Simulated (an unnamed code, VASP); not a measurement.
# Al20H3C in two plane-wave programs

Aim: how closely do two programs agree when they are given the same cell, functional and k mesh? Of the first pair: The cell is taken from a series of runs on this material, whose earlier steps may have relaxed, scaled, displaced or heated it; both programs get it as it stands.

Main program and level: unnamed code; plane waves, with VASP 6.6.1 beside it; PBE.

### Step 1. Starting point

The cell holds 24 atoms: 3 H, 1 C and 20 Al. Its edges and angles: a = 5.713 Å, b = 5.713 Å, c = 24.990 Å, α = 90.0°, β = 90.0°, γ = 90.0°. It derives from Al. As first built, before any earlier steps moved the atoms or strained the cell (in the runner's words): kind adsorbate; added CH3; site bridge; coverage_ml 0.25; cell 2x2; faces one. Vacuum lies along c.

### Step 2. VASP: single point, PBE, pair 1

With cell and atoms fixed, the geometry can't cause a difference; cores, projectors, grids and the points listed under the comparison can.

Lines of VASP's logs that name or quote its potential files are left out.

INCAR

```
SYSTEM = Al20H3C
PREC = Accurate
ENCUT = 520
EDIFF = 1E-06
NELM = 120
ISMEAR = -1
SIGMA = 0.05
LREAL = .FALSE.
ALGO = Normal
GGA = PE
NBANDS = 57
LORBIT = 11
LWAVE = .FALSE.
LCHARG = .FALSE.
ISIF = 2
LDIPOL = .TRUE.
IDIPOL = 3
DIPOL = 0.5 0.5 0.503
LVHAR = .TRUE.
LASPH = .TRUE.
GGA_COMPAT = .FALSE.
NELMDL = -8
KPAR = 4
```

POSCAR

```
Al20H3C
1.0
    5.7134227920      0.0000000000      0.0000000000
    0.0000000000      5.7134227920      0.0000000000
    0.0000000000      0.0000000000     24.9900000000
H C Al
3 1 20
Direct
    0.6608639876      0.9999985764      0.7264989115
    0.3898531114      0.1563960039      0.7240715888
    0.3898531114      0.8436011489      0.7240715888
    0.4828783554      0.9999985764      0.7098426931
    0.9964405529      0.9999985764      0.6206781199
    0.4975125071      0.9999985764      0.6290869877
    0.9992968752      0.4999985764      0.6246908989
    0.5007785324      0.4999985764      0.6206896421
    0.2503890683      0.2488693019      0.5429446362
    0.7483757608      0.2491808676      0.5426127120
    0.2503890683      0.7511278509      0.5429446362
    0.7483757608      0.7508162852      0.5426127120
    0.0000000000      0.9999985764      0.4617847140
    0.5000000000      0.9999985764      0.4617847140
    0.0000000000      0.4999985764      0.4617847140
    0.5000000000      0.4999985764      0.4617847140
    0.2500000000      0.2499985764      0.3809523810
    0.7500000000      0.2499985764      0.3809523810
    0.2500000000      0.7499985764      0.3809523810
    0.7500000000      0.7499985764      0.3809523810
    0.0000000000      0.9999985764      0.3001200480
    0.5000000000      0.9999985764      0.3001200480
    0.0000000000      0.4999985764      0.3001200480
    0.5000000000      0.4999985764      0.3001200480
```

KPOINTS

```
Automatic mesh
0
Gamma
8 8 1
0 0 0
```

PAW data sets: H, C and Al (PBE family, release 64).

Started as:

```sh
> mpirun -np 4 vasp_std
```

Numbers of over 12 decimals in the logs are rounded to 6 here.

Log:

```text
[banner, memory and clock lines left out]
running    4 mpi-ranks, on    1 nodes
 distrk:  each k-point on    1 cores,    4 groups
 distr:  one band on    1 cores,    1 groups

 POSCAR found type information on POSCAR H C Al
 POSCAR found :  3 types and      24 ions
|                                                                             |
|               ----> ADVICE to this user running VASP <----                  |
|                                                                             |
|     You have a (more or less) 'large supercell' and for larger cells it     |
|     might be more efficient to use real-space projection operators.         |
|     Therefore, try LREAL= Auto in the INCAR file.                           |
|     Mind: For very accurate calculation, you might also keep the            |
|     reciprocal projection scheme (i.e. LREAL=.FALSE.).                      |
|                                                                             |

 LDA part: xc-table for (Slater+PW92), standard interpolation
 POSCAR, INCAR and KPOINTS ok, starting setup
 FFT: planning ... GRIDC
 FFT: planning ... GRID_SOFT
 FFT: planning ... GRID
 WAVECAR not read
 entering main loop
       N       E                     dE             d eps       ncg     rms          rms(c)
DAV:   1     0.205208788277E+03    0.20521E+03   -0.20928E+04  2850   0.856E+02
DAV:   2    -0.720947158514E+02   -0.27730E+03   -0.26094E+03  3768   0.152E+02
DAV:   3    -0.957890029207E+02   -0.23694E+02   -0.22995E+02  3804   0.410E+01
DAV:   4    -0.968306758272E+02   -0.10417E+01   -0.10390E+01  3844   0.999E+00
DAV:   5    -0.969049777576E+02   -0.74302E-01   -0.74294E-01  4564   0.255E+00
DAV:   6    -0.969069535507E+02   -0.19758E-02   -0.19758E-02  4340   0.347E-01
DAV:   7    -0.969070563263E+02   -0.10278E-03   -0.10278E-03  4564   0.723E-02
DAV:   8    -0.969070626567E+02   -0.63304E-05   -0.63305E-05  4196   0.136E-02    0.108E+01
DAV:   9    -0.922753433079E+02    0.46317E+01   -0.12092E+01  3194   0.114E+01    0.553E+00
DAV:  10    -0.991183288354E+02   -0.68430E+01   -0.18125E+01  3250   0.188E+01    0.718E+00
DAV:  11    -0.912037278137E+02    0.79146E+01   -0.11596E+01  3922   0.150E+01    0.306E+00
DAV:  12    -0.910758216706E+02    0.12791E+00   -0.16310E+00  3402   0.366E+00    0.147E+00
DAV:  13    -0.910434173640E+02    0.32404E-01   -0.33200E-01  3579   0.169E+00    0.598E-01
DAV:  14    -0.910308672338E+02    0.12550E-01   -0.29970E-02  3660   0.593E-01    0.402E-01
[...]
DAV:  23    -0.910235339523E+02   -0.70948E-04   -0.24169E-05  3503   0.935E-03    0.771E-03
DAV:  24    -0.910236398576E+02   -0.10591E-03   -0.60920E-06  3282   0.543E-03    0.489E-03
DAV:  25    -0.910237746575E+02   -0.13480E-03   -0.15915E-05  3316   0.755E-03    0.207E-03
DAV:  26    -0.910237934461E+02   -0.18789E-04   -0.87818E-07  3052   0.289E-03    0.145E-03
DAV:  27    -0.910238157251E+02   -0.22279E-04   -0.16464E-06  2700   0.288E-03    0.552E-04
DAV:  28    -0.910238193598E+02   -0.36346E-05   -0.28138E-07  2610   0.152E-03    0.399E-04
DAV:  29    -0.910238206181E+02   -0.12584E-05   -0.11895E-07  2187   0.842E-04    0.231E-04
DAV:  30    -0.910238206142E+02    0.39227E-08   -0.36439E-08  2306   0.548E-04
   1 F= -.91023821E+02 E0= -.90989060E+02  d E =-.695211E-01
```

OUTCAR, selected parts (step 2):

```text
ion  position               nearest neighbor table
   1  0.661  1.000  0.726-   4 1.10
   2  0.390  0.156  0.724-   4 1.10
   3  0.390  0.844  0.724-   4 1.10
   4  0.483  1.000  0.710-   1 1.10   2 1.10   3 1.10   6 2.02
   5  0.996  1.000  0.621-  10 2.80  12 2.80   9 2.81  11 2.81   6 2.86   7 2.86   7 2.86   6 2.87

  LATTYP: Found a simple tetragonal cell.
 ALAT       =     5.7134227920
 C/A-ratio  =     4.3739105103

 Subroutine GETGRP returns: Found  2 space group operations
 (whereof  2 operations were pure point group operations)

The static configuration has the point symmetry C_1h.

 Found     25 irreducible k-points:

   k-points           NKPTS =     25   k-points in BZ     NKDIM =     25   number of bands    NBANDS=     57

   dimension x,y,z NGX =    42 NGY =   42 NGZ =  192
   dimension x,y,z NGXF=    84 NGYF=   84 NGZF=  384

   ENCUT  =  520.0 eV  38.22 Ry    6.18 a.u.  10.62 10.62 46.46*2*pi/ulx,y,z

   NELECT =      67.0000    total number of electrons

 k-points in reciprocal lattice and weights: Automatic mesh
   0.00000000  0.00000000  0.00000000       0.016
   0.12500000  0.00000000  0.00000000       0.031
   0.00000000  0.12500000  0.00000000       0.031
   0.25000000  0.00000000  0.00000000       0.031
   0.00000000  0.25000000  0.00000000       0.031
   0.37500000  0.00000000  0.00000000       0.031
   0.00000000  0.37500000  0.00000000       0.031
   0.50000000  0.00000000  0.00000000       0.016
   0.00000000  0.50000000  0.00000000       0.016
[...]
-0.37500000  0.50000000  0.00000000       0.031
   0.50000000  0.50000000  0.00000000       0.016

 dipolmoment           0.000000      0.000000     -0.008292 electrons x Angstroem

 average (electrostatic) potential at core
       1 -36.7081       2 -36.7101       3 -36.7107       4 -52.9924       5 -79.6387
       6 -79.6302       7 -79.7896       8 -79.6390       9 -79.7815      10 -79.7801
      11 -79.7815      12 -79.7801      13 -79.7227      14 -79.7224      15 -79.6716
      16 -79.7227      17 -79.7624      18 -79.7603      19 -79.7624      20 -79.7603
      21 -79.7920      22 -79.7089      23 -79.7040      24 -79.7918

 E-fermi :   0.8813

 k-point     1 :       0.0000    0.0000    0.0000
  band No.  band energies     occupation
    ...
     33       0.3342      1.99996
     34       0.5142      1.99871
     35       0.5143      1.99870
     36       0.7577      1.84430
     37       0.8769      1.04405
     38       1.4074      0.00005
     39       1.7312      0.00000
     40       1.7316      0.00000
     41       1.8309      0.00000
     42       2.0354      0.00000
    ...

 k-point     2 :       0.1250    0.0000    0.0000
  band No.  band energies     occupation
    ...
     31       0.0168      2.00000
     32       0.0790      2.00000
     33       0.2464      1.99999
     34       0.3184      1.99997
     35       0.4790      1.99936
     36       0.9904      0.20268
     37       1.2811      0.00067
     38       1.3438      0.00019
     39       1.7921      0.00000
     40       1.8610      0.00000
    ...

 k-point     3 :       0.0000    0.1250    0.0000
  band No.  band energies     occupation
    ...
     31       0.0178      2.00000
     32       0.0791      2.00000
     33       0.2467      1.99999
     34       0.3184      1.99997
     35       0.4786      1.99936
     36       0.9905      0.20240
     37       1.2796      0.00069
     38       1.3441      0.00019
     39       1.7918      0.00000
     40       1.8613      0.00000
    ...

  Total       -5.7323670     -5.7160087      2.7327145      0.0000000      0.0000000      0.0693481
  in kB      -11.2586311    -11.2265027      5.3671763      0.0000000      0.0000000      0.1362028
  external PRESSURE =      -5.7059858 kB  Pullay stress =       0.0000000 kB

  energy-cutoff  :      520.00
  volume of cell :      815.75
      direct lattice vectors                 reciprocal lattice vectors
     5.713422792  0.000000000  0.000000000     0.175026431  0.000000000  0.000000000
     0.000000000  5.713422792  0.000000000     0.000000000  0.175026431  0.000000000
     0.000000000  0.000000000 24.990000000     0.000000000  0.000000000  0.040016006

 POSITION                                       TOTAL-FORCE (eV/Angst)
 -----------------------------------------------------------------------------------
      3.77580      5.71341     18.15521         0.022795      0.000000      0.012454
      2.22740      0.89356     18.09455        -0.005508      0.020465      0.008347
      2.22740      4.81985     18.09455        -0.005508     -0.020465      0.008347
      2.75889      5.71341     17.73897        -0.009449      0.000000     -0.023532
      5.69309      5.71341     15.51075         0.008702      0.000000      0.003924
      2.84250      5.71341     15.72088        -0.005435      0.000000      0.055023
      5.70941      2.85670     15.61103         0.006387      0.000000      0.052555
      2.86116      2.85670     15.51103        -0.003708      0.000000      0.003209
      1.43058      1.42190     13.56819        -0.023178      0.022335      0.063188
      4.27579      1.42368     13.55989         0.025799      0.023983      0.067509
      1.43058      4.29151     13.56819        -0.023178     -0.022335      0.063188
      4.27579      4.28973     13.55989         0.025799     -0.023983      0.067509
      0.00000      5.71341     11.54000         0.013127      0.000000     -0.033852
      2.85671      5.71341     11.54000        -0.012778      0.000000      0.091916
      0.00000      2.85670     11.54000        -0.001142      0.000000     -0.043051
      2.85671      2.85670     11.54000        -0.005264      0.000000     -0.034625
      1.42836      1.42835      9.52000        -0.017208      0.007854      0.036118
      4.28507      1.42835      9.52000         0.013711      0.023491      0.034487
      1.42836      4.28506      9.52000        -0.017208     -0.007854      0.036118
      4.28507      4.28506      9.52000         0.013711     -0.023491      0.034487
      0.00000      5.71341      7.50000         0.002278      0.000000     -0.106959
      2.85671      5.71341      7.50000        -0.003750      0.000000     -0.151752
      0.00000      2.85670      7.50000        -0.011033      0.000000     -0.137537
      2.85671      2.85670      7.50000         0.012037      0.000000     -0.107073
 -----------------------------------------------------------------------------------
    total drift:                               -0.000273      0.001215     -0.000147

  FREE ENERGIE OF THE ION-ELECTRON SYSTEM (eV)
  ---------------------------------------------------
  free  energy   TOTEN  =       -91.0238206142 eV

  energy  without entropy=      -90.9542995640  energy(sigma->0) =      -90.98906009

 vacuum level on the upper side and lower side of the slab         5.147         5.193

 total charge
# of ion       s       p       d       tot
------------------------------------------
    1        0.630   0.045   0.000   0.676
    2        0.630   0.045   0.000   0.676
    3        0.630   0.045   0.000   0.676
    4        0.843   1.736   0.000   2.579
    5        0.473   0.309   0.000   0.782
    6        0.419   0.348   0.000   0.767
    7        0.465   0.292   0.000   0.757
    8        0.473   0.309   0.000   0.782
    9        0.428   0.338   0.000   0.765
   10        0.428   0.338   0.000   0.766
   11        0.428   0.338   0.000   0.765
   12        0.428   0.338   0.000   0.766
   13        0.438   0.332   0.000   0.770
   14        0.428   0.340   0.000   0.768
   15        0.433   0.340   0.000   0.773
   16        0.438   0.332   0.000   0.770
   17        0.428   0.340   0.000   0.768
   18        0.428   0.340   0.000   0.768
   19        0.428   0.340   0.000   0.768
   20        0.428   0.340   0.000   0.768
   21        0.469   0.292   0.000   0.760
   22        0.465   0.298   0.000   0.764
   23        0.466   0.298   0.000   0.764
   24        0.469   0.292   0.000   0.760
--------------------------------------------------
tot         11.593   8.365   0.000  19.958

[... 3 further parts left out ...]
```

(Continued in part 2 of 3.)

[Lines on the potential files, build, host, timing and source positions are cut from VASP's logs without a mark.]

[Logs are printed without paths, hosts, clocks, repeated set-up lines and the standing remarks that a program may print on its own settings, such as how far it seeks lower states.]

[Hosts, paths, dates, database ids (printed as entryN), source tags and the programs' standing remarks are cut or masked in the printed files.]

[VASP runs that did not converge can be left out without a line of their own.]
